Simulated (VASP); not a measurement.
These are PBE GGA, VASP's PBE PAW potentials (set 64) (plane waves; VASP 6.6.1) values and carry that method's errors.

VASP input:

**INCAR**
```
ALGO  =  Fast
EDIFF  =  1E-5
EDIFFG  =  -0.03
ENCUT  =  400
GGA  =  PE
IBRION  =  2
ISIF  =  2
ISMEAR  =  0
ISPIN  =  2
ISYM  =  0
LASPH  =  .TRUE.
LCHARG  =  .FALSE.
LORBIT  =  10
LREAL  =  Auto
LWAVE  =  .TRUE.
MAGMOM  =  71*0.0282
NELECT  =  284.0
NELM  =  100
NELMIN  =  4
NSW  =  60
NUPDOWN  =  2
PREC  =  Normal
SIGMA  =  0.05
SYSTEM  =  Al36N35
```

**POSCAR**
```
Al36N35
1
    4.6932676572    -8.1289780182     0.0000000000
    4.6932676572     8.1289780182     0.0000000000
    0.0000000000     0.0000000000    10.0192026154
Al N
36 35
Direct
  0.2222220000   0.1111110000   0.2500000000
  0.1111110000   0.2222220000   0.0000000000
  0.2222220000   0.1111110000   0.7500000000
  0.1111110000   0.2222220000   0.5000000000
  0.2222220000   0.4444440000   0.2500000000
  0.1111110000   0.5555560000   0.0000000000
  0.2222220000   0.4444440000   0.7500000000
  0.1111110000   0.5555560000   0.5000000000
  0.2222220000   0.7777780000   0.2500000000
  0.1111110000   0.8888890000   0.0000000000
  0.2222220000   0.7777780000   0.7500000000
  0.1111110000   0.8888890000   0.5000000000
  0.5555560000   0.1111110000   0.2500000000
  0.4444440000   0.2222220000   0.0000000000
  0.5555560000   0.1111110000   0.7500000000
  0.4421210000   0.2199670000   0.4967400000
  0.5545620000   0.4382530000   0.2461940000
  0.4444440000   0.5555560000   0.0000000000
  0.5566040000   0.4473730000   0.7451410000
  0.4394290000   0.5499830000   0.5036110000
  0.5555560000   0.7777780000   0.2500000000
  0.4444440000   0.8888890000   0.0000000000
  0.5555560000   0.7777780000   0.7500000000
  0.4444440000   0.8888890000   0.5000000000
  0.8888890000   0.1111110000   0.2500000000
  0.7777780000   0.2222220000   0.0000000000
  0.8888890000   0.1111110000   0.7500000000
  0.7777780000   0.2222220000   0.5000000000
  0.8888890000   0.4444440000   0.2500000000
  0.7777780000   0.5555560000   0.0000000000
  0.8888890000   0.4444440000   0.7500000000
  0.7759910000   0.5536610000   0.5039810000
  0.8888890000   0.7777780000   0.2500000000
  0.7777780000   0.8888890000   0.0000000000
  0.8888890000   0.7777780000   0.7500000000
  0.7777780000   0.8888890000   0.5000000000
  0.2239540000   0.1172040000   0.4367780000
  0.1111110000   0.2222220000   0.1910000000
  0.2222220000   0.1111110000   0.9410000000
  0.1111110000   0.2222220000   0.6910000000
  0.2173680000   0.4446610000   0.4371080000
  0.1111110000   0.5555560000   0.1910000000
  0.2222220000   0.4444440000   0.9410000000
  0.1111110000   0.5555560000   0.6910000000
  0.2222220000   0.7777780000   0.4410000000
  0.1111110000   0.8888890000   0.1910000000
  0.2222220000   0.7777780000   0.9410000000
  0.1111110000   0.8888890000   0.6910000000
  0.5575100000   0.1174250000   0.4372910000
  0.4426550000   0.2156580000   0.1906660000
  0.5555560000   0.1111110000   0.9410000000
  0.4463840000   0.2262090000   0.6916480000
  0.4453200000   0.5515620000   0.1958370000
  0.5555560000   0.4444440000   0.9410000000
  0.4493390000   0.5551030000   0.6909750000
  0.5617150000   0.7803780000   0.4381830000
  0.4444440000   0.8888890000   0.1910000000
  0.5555560000   0.7777780000   0.9410000000
  0.4444440000   0.8888890000   0.6910000000
  0.8888890000   0.1111110000   0.4410000000
  0.7777780000   0.2222220000   0.1910000000
  0.8888890000   0.1111110000   0.9410000000
  0.7777780000   0.2222220000   0.6910000000
  0.8895710000   0.4393960000   0.4370230000
  0.7844050000   0.5568580000   0.1910900000
  0.8888890000   0.4444440000   0.9410000000
  0.7727460000   0.5508720000   0.6944880000
  0.8843200000   0.7746390000   0.4412720000
  0.7777780000   0.8888890000   0.1910000000
  0.8888890000   0.7777780000   0.9410000000
  0.7777780000   0.8888890000   0.6910000000
```

KPOINTS:
```
Automatic mesh
0
Gamma
1 1 1
0 0 0
```

POTCAR, in this order: Al N (PBE.64 set). Program: vasp_gam.

The cell is charged, with a uniform compensating background. The supercell is sampled at Γ alone, which is coarse: total energies, pressure and levels can be off, energies of defects by several tenths of an eV.

Question: Predict the energy per atom (σ→0).

Answer: 
```json
{
  "energy per atom (σ→0)": "-7.176 eV/atom"
}
```

**OSZICAR**
```
...
  15 F= -.50948356E+03 E0= -.50948356E+03  d E =-.231561E-02  mag=     2.0000
       N       E                     dE             d eps       ncg     rms          rms(c)
DAV:   1    -0.509484252775E+03   -0.69632E-03   -0.33816E-01   728   0.152E+00    0.972E-02
RMM:   2    -0.509484638754E+03   -0.38598E-03   -0.54427E-03   716   0.170E-01    0.527E-02
RMM:   3    -0.509484614590E+03    0.24164E-04   -0.66030E-04   717   0.603E-02    0.332E-02
RMM:   4    -0.509484597173E+03    0.17417E-04   -0.22022E-04   716   0.309E-02    0.148E-02
RMM:   5    -0.509484601509E+03   -0.43354E-05   -0.43744E-05   526   0.130E-02
  16 F= -.50948460E+03 E0= -.50948460E+03  d E =-.104557E-02  mag=     2.0000
```

The cell is a supercell with a defect, built from AlN (wurtzite): vac_N, charge -1. NUPDOWN holds its moment at 2 μB, so this is the high-spin state, not necessarily the ground state.
